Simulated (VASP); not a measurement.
## How SCF solver and plane-wave cutoff change a VASP run on BaZrO3

How sensitive are energy and pressure of BaZrO3 to the SCF solver and plane-wave cutoff? The series runs use LDA. The SCF solver tried: ALGO = Normal; ALGO = Fast; ALGO = VeryFast; ALGO = All; ALGO = Damped; AMIX = 0.1, BMIX = 0.01; AMIX = 0.8; IMIX = 1, AMIX = 0.2. The plane-wave cutoff tried: ENCUT = 240; ENCUT = 300; ENCUT = 360; ENCUT = 400; ENCUT = 460; ENCUT = 520; ENCUT = 640; ENCUT = 800. The start is a cell from a database of measured crystal structures.

Calculated with VASP 6.6.1; LDA; plane waves and PAW (Ba_sv, Zr_sv, O).

## Step 1: Set-up

It takes space group Pm-3m (No. 221, cubic). Conventional cell: a = 4.191 Å, b = 4.191 Å, c = 4.191 Å, α = 90.00°, β = 90.00°, γ = 90.00°. Ba has 12 O at 2.96 Å nearest. Zr has 6 O at 2.10 Å nearest. O has 2 Zr at 2.10 Å and 4 Ba at 2.96 Å nearest. Farther neighbours and most contacts between anions are not listed.

Coordinates:

```xyz
5
Lattice="4.1913 0.0000 0.0000 0.0000 4.1913 0.0000 0.0000 0.0000 4.1913" Properties=species:S:1:pos:R:3 pbc="T T T"
Ba    0.0000    0.0000    0.0000
Zr    2.0957    2.0957    2.0957
O     0.0000    2.0957    2.0957
O     2.0957    0.0000    2.0957
O     2.0957    2.0957    0.0000
```

## Step 2: SCF solver: ALGO = Normal

All solvers should reach one answer; they differ in cycles and robustness. LDA, the lowest rung, knows the local density alone.

INCAR

```
SYSTEM = BaZrO3
PREC = Accurate
ENCUT = 520
EDIFF = 1E-06
NELM = 100
ISMEAR = -1
SIGMA = 0.05
LREAL = .FALSE.
ALGO = Normal
GGA = CA
NBANDS = 26
LASPH = .TRUE.
LORBIT = 11
LWAVE = .FALSE.
LCHARG = .FALSE.
KPAR = 4
ISIF = 2
```

POSCAR

```
BaZrO3
1.0
    4.1913400000      0.0000000000      0.0000000000
    0.0000000000      4.1913400000      0.0000000000
    0.0000000000      0.0000000000      4.1913400000
Ba Zr O
1 1 3
Direct
    0.0000000000      0.0000000000      0.0000000000
    0.5000000000      0.5000000000      0.5000000000
    0.0000000000      0.5000000000      0.5000000000
    0.5000000000      0.0000000000      0.5000000000
    0.5000000000      0.5000000000      0.0000000000
```

KPOINTS

```
Automatic mesh
0
Gamma
5 5 5
0 0 0
```

Potentials, in the order of the species: Ba_sv, Zr_sv and O (PBE family, release 64).

The run is started by

```sh
> mpirun -np 4 vasp_std
```

What it wrote:

```text
[banner, memory and clock lines left out]
running    4 mpi-ranks, on    1 nodes
 distrk:  each k-point on    1 cores,    4 groups
 distr:  one band on    1 cores,    1 groups

 POSCAR found type information on POSCAR BaZrO
 POSCAR found :  3 types and       5 ions
|                                                                             |
|               ----> ADVICE to this user running VASP <----                  |
|                                                                             |
|     You enforced a specific xc type in the INCAR file but a different       |
|     [... a line on the potential file left out ...]
|     I HOPE YOU KNOW WHAT YOU ARE DOING!                                     |
|                                                                             |

 LDA part: xc-table for (Slater(with rela. corr.)+CA(PZ))
 , standard interpolation
 POSCAR, INCAR and KPOINTS ok, starting setup
 FFT: planning ... GRIDC
 FFT: planning ... GRID_SOFT
 FFT: planning ... GRID
 WAVECAR not read
 entering main loop
       N       E                     dE             d eps       ncg     rms          rms(c)
DAV:   1     0.303422361540E+03    0.30342E+03   -0.22237E+04   520   0.152E+03
DAV:   2    -0.320105327122E+02   -0.33543E+03   -0.32729E+03   646   0.366E+02
DAV:   3    -0.524390676527E+02   -0.20429E+02   -0.20382E+02   838   0.858E+01
DAV:   4    -0.529422113722E+02   -0.50314E+00   -0.50270E+00   728   0.110E+01
DAV:   5    -0.529502544569E+02   -0.80431E-02   -0.80426E-02   746   0.111E+00    0.295E+01
DAV:   6    -0.461547685815E+02    0.67955E+01   -0.38116E+01   596   0.391E+01    0.138E+01
DAV:   7    -0.459657321886E+02    0.18904E+00   -0.30393E+00   708   0.993E+00    0.831E+00
DAV:   8    -0.458952298886E+02    0.70502E-01   -0.36135E-01   674   0.454E+00    0.708E-01
DAV:   9    -0.458918044630E+02    0.34254E-02   -0.48311E-02   744   0.132E+00    0.548E-01
DAV:  10    -0.458917709636E+02    0.33499E-04   -0.13566E-02   698   0.971E-01    0.261E-01
DAV:  11    -0.458913925358E+02    0.37843E-03   -0.23908E-03   658   0.430E-01    0.272E-02
DAV:  12    -0.458913942735E+02   -0.17377E-05   -0.11299E-04   686   0.726E-02    0.225E-02
DAV:  13    -0.458913921887E+02    0.20848E-05   -0.93865E-06   702   0.204E-02    0.334E-03
DAV:  14    -0.458913922045E+02   -0.15839E-07   -0.76226E-07   344   0.793E-03
   1 F= -.45891392E+02 E0= -.45891392E+02  d E =-.150737E-10
```

Elapsed: 5.4 s, on 4 MPI ranks of Intel Xeon Platinum 8259CL at 2.50GHz (Skylake/Cascade Lake), shared host; peak memory 0.63 GiB; 20 s of CPU time.

Lines that name or quote the potential files are left out of all logs, and their timing lines are given in words.

Parts of OUTCAR (step 2):

```text
ion  position               nearest neighbor table
   1  0.000  0.000  0.000-   3 2.96   4 2.96   5 2.96   3 2.96   4 2.96   3 2.96   5 2.96   3 2.96
                             4 2.96   5 2.96   4 2.96   5 2.96   2 3.63   2 3.63   2 3.63   2 3.63
   2  0.500  0.500  0.500-   3 2.10   4 2.10   5 2.10   5 2.10   4 2.10   3 2.10   1 3.63   1 3.63
                             1 3.63   1 3.63   1 3.63   1 3.63   1 3.63   1 3.63
   3  0.000  0.500  0.500-   2 2.10   2 2.10   1 2.96   1 2.96   1 2.96   1 2.96
   4  0.500  0.000  0.500-   2 2.10   2 2.10   1 2.96   1 2.96   1 2.96   1 2.96
   5  0.500  0.500  0.000-   2 2.10   2 2.10   1 2.96   1 2.96   1 2.96   1 2.96

  LATTYP: Found a simple cubic cell.
 ALAT       =     4.1913400000

 Subroutine GETGRP returns: Found 48 space group operations
 (whereof 48 operations were pure point group operations)

The static configuration has the point symmetry O_h .

 Found     10 irreducible k-points:

   k-points           NKPTS =     10   k-points in BZ     NKDIM =     10   number of bands    NBANDS=     26

   dimension x,y,z NGX =    32 NGY =   32 NGZ =   32
   dimension x,y,z NGXF=    64 NGYF=   64 NGZF=   64

   ENCUT  =  520.0 eV  38.22 Ry    6.18 a.u.   7.79  7.79  7.79*2*pi/ulx,y,z

   NELECT =      40.0000    total number of electrons

 k-points in reciprocal lattice and weights: Automatic mesh
   0.00000000  0.00000000  0.00000000       0.008
   0.20000000  0.00000000  0.00000000       0.048
   0.40000000  0.00000000  0.00000000       0.048
   0.20000000  0.20000000  0.00000000       0.096
   0.40000000  0.20000000  0.00000000       0.192
   0.40000000  0.40000000  0.00000000       0.096
   0.20000000  0.20000000  0.20000000       0.064
   0.40000000  0.20000000  0.20000000       0.192
   0.40000000  0.40000000  0.20000000       0.192
   0.40000000  0.40000000  0.40000000       0.064

 average (electrostatic) potential at core
       1 -33.5682       2 -77.9073       3 -69.2648       4 -69.2648       5 -69.2648

 E-fermi :   4.5138

 k-point     1 :       0.0000    0.0000    0.0000
  band No.  band energies     occupation
    ...
     16       2.4180      2.00000
     17       2.4180      2.00000
     18       3.2056      2.00000
     19       3.2056      2.00000
     20       3.2056      2.00000
     21       6.4924      0.00000
     22       6.4924      0.00000
     23       6.4924      0.00000
     24       7.9350      0.00000
     25       7.9350      0.00000
    ...

 k-point     2 :       0.2000    0.0000    0.0000
  band No.  band energies     occupation
    ...
     16       2.0767      2.00000
     17       2.1349      2.00000
     18       2.3594      2.00000
     19       3.0923      2.00000
     20       3.0923      2.00000
     21       6.6306      0.00000
     22       7.3508      0.00000
     23       7.3508      0.00000
     24       8.5485      0.00000
     25       8.5751      0.00000
    ...

 k-point     3 :       0.4000    0.0000    0.0000
  band No.  band energies     occupation
    ...
     16       1.7073      2.00000
     17       1.7073      2.00000
     18       1.7491      2.00000
     19       2.9871      2.00000
     20       2.9871      2.00000
     21       6.8948      0.00000
     22       8.7929      0.00000
     23       8.7929      0.00000
     24       9.5691      0.00000
     25       9.7687      0.00000
    ...

  Total       -1.6730181     -1.6730181     -1.6730181     -0.0000000     -0.0000000      0.0000000
  in kB      -36.4042876    -36.4042876    -36.4042876     -0.0000000     -0.0000000      0.0000000
  external PRESSURE =     -36.4042876 kB  Pullay stress =       0.0000000 kB

  energy-cutoff  :      520.00
  volume of cell :       73.63
      direct lattice vectors                 reciprocal lattice vectors
     4.191340000  0.000000000  0.000000000     0.238587182  0.000000000  0.000000000
     0.000000000  4.191340000  0.000000000     0.000000000  0.238587182  0.000000000
     0.000000000  0.000000000  4.191340000     0.000000000  0.000000000  0.238587182

 POSITION                                       TOTAL-FORCE (eV/Angst)
 -----------------------------------------------------------------------------------
      0.00000      0.00000      0.00000         0.000000      0.000000      0.000000
      2.09567      2.09567      2.09567         0.000000      0.000000      0.000000
      0.00000      2.09567      2.09567         0.000000      0.000000      0.000000
      2.09567      0.00000      2.09567         0.000000      0.000000      0.000000
      2.09567      2.09567      0.00000         0.000000      0.000000      0.000000
 -----------------------------------------------------------------------------------
    total drift:                                0.000000     -0.000000     -0.000000

  FREE ENERGIE OF THE ION-ELECTRON SYSTEM (eV)
  ---------------------------------------------------
  free  energy   TOTEN  =       -45.8913922045 eV

  energy  without entropy=      -45.8913922045  energy(sigma->0) =      -45.89139220

 total charge
# of ion       s       p       d       tot
------------------------------------------
    1        1.995   5.599   0.277   7.871
    2        2.205   6.084   1.453   9.742
    3        1.548   3.460   0.000   5.008
    4        1.548   3.460   0.000   5.008
    5        1.548   3.460   0.000   5.008
--------------------------------------------------
tot          8.845  22.064   1.730  32.639

[... 3 further parts left out ...]
```

The gap is read on the k-mesh alone, so it is an upper bound where the band edges lie off the mesh. Harder data sets than Ba_sv exist (the GW ones), and pressures, volumes and forces can shift noticeably with them. The PAW data sets were made with PBE, though LDA sets exist; this is a small mismatch.

A gap read on the k-mesh alone can miss the band edges.

This step gave:

- electronic steps: 14
- electrons: 40
- bands: 26
- irreducible k points: 10
- symmetry operations: 48
- free energy (TOTEN): -45.89 eV
- Fermi energy: 4.514 eV
- pressure: -3.640 GPa
- metallic: no
- valence top at k: 0.4, 0.4, 0.4
- conduction bottom at k: 0, 0, 0
- least direct gap at k: 0, 0, 0
- gap on the k-mesh: 3.178 eV
- least direct gap on the k-mesh: 3.287 eV

The series starts at -9.1783 eV an atom and -3.64 GPa, after 14 cycles in 5.4 s.

## Step 3: SCF solver: ALGO = Fast

Changes to INCAR since step 2:

```diff
@@ -8,3 +8,3 @@
 LREAL = .FALSE.
-ALGO = Normal
+ALGO = Fast
 GGA = CA
```

POSCAR is that of step 2.

KPOINTS is that of step 2.

The run is started by

```sh
> mpirun -np 4 vasp_std
```

What it wrote:

```text
[banner, memory and clock lines left out]
running    4 mpi-ranks, on    1 nodes
[...]
[... a notice as in an earlier step ...]

 LDA part: xc-table for (Slater(with rela. corr.)+CA(PZ))
 , standard interpolation
 POSCAR, INCAR and KPOINTS ok, starting setup
[...]
entering main loop
       N       E                     dE             d eps       ncg     rms          rms(c)
[... 5 cycles as in an earlier step ...]
RMM:   6    -0.459283123075E+02    0.70219E+01   -0.31135E+01   549   0.261E+01    0.137E+01
RMM:   7    -0.458958549717E+02    0.32457E-01   -0.31894E+00   671   0.794E+00    0.786E+00
RMM:   8    -0.458779140154E+02    0.17941E-01   -0.10269E+00   689   0.561E+00    0.131E+00
RMM:   9    -0.458816287343E+02   -0.37147E-02   -0.43752E-01   749   0.261E+00    0.697E-01
[...]
RMM:  19    -0.458912688758E+02   -0.59422E-04   -0.68761E-04   629   0.540E-02    0.204E-01
RMM:  20    -0.458913258951E+02   -0.57019E-04   -0.58532E-04   580   0.455E-02    0.211E-01
RMM:  21    -0.458913646249E+02   -0.38730E-04   -0.44607E-04   553   0.402E-02    0.202E-01
WARNING in EDDRMM: call to ZHEGV failed, returncode =   6  3     15
RMM:  22    -0.458914070973E+02   -0.42472E-04   -0.36477E-04   594   0.387E-02    0.198E-01
RMM:  23    -0.458913998460E+02    0.72513E-05   -0.26657E-04   716   0.445E-02    0.174E-01
RMM:  24    -0.458913774834E+02    0.22363E-04   -0.23282E-04   841   0.649E-02    0.123E-01
RMM:  25    -0.458913788086E+02   -0.13252E-05   -0.14145E-04   648   0.386E-02    0.947E-02
[...]
RMM:  33    -0.458913874397E+02   -0.10378E-05   -0.12907E-05   392   0.952E-03    0.195E-03
RMM:  34    -0.458913883361E+02   -0.89640E-06   -0.10093E-05   350   0.721E-03    0.142E-03
RMM:  35    -0.458913890886E+02   -0.75248E-06   -0.85571E-06   308   0.584E-03
   1 F= -.45891389E+02 E0= -.45891389E+02  d E =-.150618E-10
```

It took 13 s on 4 MPI ranks; peak memory 0.65 GiB.

Parts of OUTCAR (step 3):

```text
  Total       -1.6728182     -1.6728182     -1.6728182      0.0000000      0.0000000     -0.0000000
  in kB      -36.3999383    -36.3999383    -36.3999383      0.0000000      0.0000000     -0.0000000
  external PRESSURE =     -36.3999383 kB  Pullay stress =       0.0000000 kB

  FREE ENERGIE OF THE ION-ELECTRON SYSTEM (eV)
  ---------------------------------------------------
  free  energy   TOTEN  =       -45.8913890886 eV

  energy  without entropy=      -45.8913890886  energy(sigma->0) =      -45.89138909

[... 3 parts as in an earlier step ...]

[... 1 further part left out ...]
[key lines of the parts left out:]
E-fermi :   4.5139
```

Against the first of the series the energy stays within 0.01 meV an atom and the pressure within 0.01 GPa, after 35 cycles in 13 s.

## Step 4: SCF solver: ALGO = VeryFast

Changes to INCAR since step 3:

```diff
@@ -8,3 +8,3 @@
 LREAL = .FALSE.
-ALGO = Fast
+ALGO = VeryFast
 GGA = CA
```

POSCAR is that of step 3.

KPOINTS is that of step 3.

The run is started by

```sh
> mpirun -np 4 vasp_std
```

What it wrote:

```text
[... set-up lines as in an earlier step ...]
 entering main loop
       N       E                     dE             d eps       ncg     rms          rms(c)
RMM:   1     0.509252697712E+03    0.50925E+03   -0.17086E+04   260   0.130E+03
RMM:   2     0.111993424991E+03   -0.39726E+03   -0.46089E+03   260   0.335E+02
RMM:   3     0.738215371092E+01   -0.10461E+03   -0.12450E+03   260   0.167E+02
RMM:   4    -0.288845587548E+02   -0.36267E+02   -0.32921E+02   260   0.971E+01
[...]
RMM:  42    -0.458913901575E+02   -0.57973E-06   -0.21456E-05   539   0.117E-02    0.790E-03
RMM:  43    -0.458913908170E+02   -0.65941E-06   -0.11032E-05   436   0.683E-03    0.575E-03
RMM:  44    -0.458913912230E+02   -0.40600E-06   -0.66022E-06   457   0.609E-03
   1 F= -.45891391E+02 E0= -.45891391E+02  d E =-.526049E-11
```

Wall time 15 s (4 MPI ranks); peak memory 0.65 GiB; 58 s of CPU time.

OUTCAR, selected parts (step 4):

```text
  Total       -1.6759131     -1.6759131     -1.6759131      0.0000000      0.0000000     -0.0000000
  in kB      -36.4672820    -36.4672820    -36.4672820      0.0000000      0.0000000     -0.0000000
  external PRESSURE =     -36.4672820 kB  Pullay stress =       0.0000000 kB

  FREE ENERGIE OF THE ION-ELECTRON SYSTEM (eV)
  ---------------------------------------------------
  free  energy   TOTEN  =       -45.8913912230 eV

  energy  without entropy=      -45.8913912229  energy(sigma->0) =      -45.89139122

[... 3 parts as in an earlier step ...]

[... 1 further part left out ...]
[key lines of the parts left out:]
E-fermi :   4.5689
```

Against the first of the series the energy stays within 0.01 meV an atom; the pressure moves by -0.01 GPa, after 44 cycles in 15 s.

## Step 5: SCF solver: ALGO = All

Changes to INCAR since step 4:

```diff
@@ -8,3 +8,3 @@
 LREAL = .FALSE.
-ALGO = VeryFast
+ALGO = All
 GGA = CA
```

POSCAR is that of step 4.

KPOINTS is that of step 4.

The run is started by

```sh
> mpirun -np 4 vasp_std
```

What it wrote:

```text
[... set-up lines as in an earlier step ...]
 entering main loop
       N       E                     dE             d eps       ncg     rms           ort
DAV:   1     0.303422361540E+03    0.30342E+03   -0.23389E+04   260   0.157E+03
DAV:   2    -0.320105327122E+02   -0.33543E+03   -0.32729E+03   260   0.366E+02
DAV:   3    -0.524390676527E+02   -0.20429E+02   -0.20382E+02   260   0.858E+01
DAV:   4    -0.529422113722E+02   -0.50314E+00   -0.50270E+00   260   0.110E+01
DAV:   5    -0.529502544569E+02   -0.80431E-02   -0.80426E-02   260   0.111E+00
SDA:   6    -0.314340950887E+02    0.21516E+02   -0.80426E-02   260   0.750E+02   0.000E+00
 gam= 0.000 g(H,U,f)=  0.612E+02 0.138E+02 0.461E-08 ort(H,U,f) = 0.000E+00 0.000E+00 0.000E+00
 gam= 0.000 trial= 0.400  step=  0.3377 mean=  0.4000
CGA:   7    -0.441904524466E+02   -0.12756E+02   -0.12662E+02   260   0.304E+01  -0.909E+00
 gam= 0.041 g(H,U,f)=  0.228E+01 0.759E+00 0.447E-11 ort(H,U,f) =-0.472E+01 0.381E+01 0.853E-11
 gam= 0.041 trial= 0.394  step=  0.9661 mean=  0.3938
[...]
gam= 0.504 trial= 0.756  step=  1.0696 mean=  0.7560
CGA:  22    -0.458913841666E+02   -0.62491E-05   -0.62493E-05   260   0.598E-05  -0.600E-09
 gam= 0.512 g(H,U,f)=  0.586E-05 0.119E-06 0.308E-18 ort(H,U,f) = 0.559E-07-0.565E-07 0.106E-18
 gam= 0.512 trial= 0.787  step=  1.0642 mean=  0.7874
CGA:  23    -0.458913873482E+02   -0.31817E-05   -0.31816E-05   260   0.319E-05   0.319E-10
 gam= 0.534 g(H,U,f)=  0.315E-05 0.467E-07 0.520E-19 ort(H,U,f) = 0.591E-07-0.590E-07 0.118E-18
 gam= 0.534 trial= 0.815  step=  1.0537 mean=  0.8151
CGA:  24    -0.458913890314E+02   -0.16832E-05   -0.16832E-05   260   0.212E-05  -0.236E-10
 gam= 0.663 g(H,U,f)=  0.209E-05 0.254E-07 0.152E-19 ort(H,U,f) =-0.133E-07 0.133E-07 0.339E-19
 gam= 0.663 trial= 0.839  step=  1.0150 mean=  0.8389
CGA:  25    -0.458913901062E+02   -0.10748E-05   -0.10748E-05   260   0.152E-05   0.569E-10
 gam= 0.720 g(H,U,f)=  0.142E-05 0.103E-06 0.390E-19 ort(H,U,f) = 0.553E-07-0.552E-07-0.807E-19
 gam= 0.720 trial= 0.857  step=  1.0106 mean=  0.8565
CGA:  26    -0.458913908766E+02   -0.77039E-06   -0.77041E-06   260   0.926E-06  -0.880E-10
 gam= 0.607 g(H,U,f)=  0.916E-06 0.925E-08 0.855E-19 ort(H,U,f) = 0.195E-07-0.196E-07-0.388E-19
 gam= 0.607 trial= 0.872  step=  1.0947 mean=  0.8719
 final diagonalization occupied
   1 F= -.45891391E+02 E0= -.45891391E+02  d E =-.148428E-10
```

It took 9.6 s on 4 MPI ranks; peak memory 0.67 GiB; 36 s of CPU time.

Parts of OUTCAR (step 5):

```text
  Total       -1.6703144     -1.6703144     -1.6703144      0.0000000     -0.0000000     -0.0000000
  in kB      -36.3454574    -36.3454574    -36.3454574      0.0000000     -0.0000000     -0.0000000
  external PRESSURE =     -36.3454574 kB  Pullay stress =       0.0000000 kB

  FREE ENERGIE OF THE ION-ELECTRON SYSTEM (eV)
  ---------------------------------------------------
  free  energy   TOTEN  =       -45.8913908766 eV

  energy  without entropy=      -45.8913908766  energy(sigma->0) =      -45.89139088

[... 3 parts as in an earlier step ...]

[... 1 further part left out ...]
[key lines of the parts left out:]
E-fermi :   4.5147
```

Against the first of the series the energy stays within 0.01 meV an atom; the pressure moves by +0.01 GPa, after 26 cycles in 9.6 s.

(Continued in part 2 of 3.)

[Lines on the potential files, build, host, timing and source positions are cut from VASP's logs without a mark.]

[Logs are printed without paths, hosts, clocks, repeated set-up lines and the standing remarks that a program may print on its own settings, such as how far it seeks lower states.]

[Hosts, paths, dates, database ids (printed as entryN), source tags and the programs' standing remarks are cut or masked in the printed files.]

[A measured line is paired with the nearest computed mode of its activity, which favours agreement.]

[In band tables of VASP the shares of atoms and orbitals are scaled to a sum of 1 inside the atoms' spheres.]
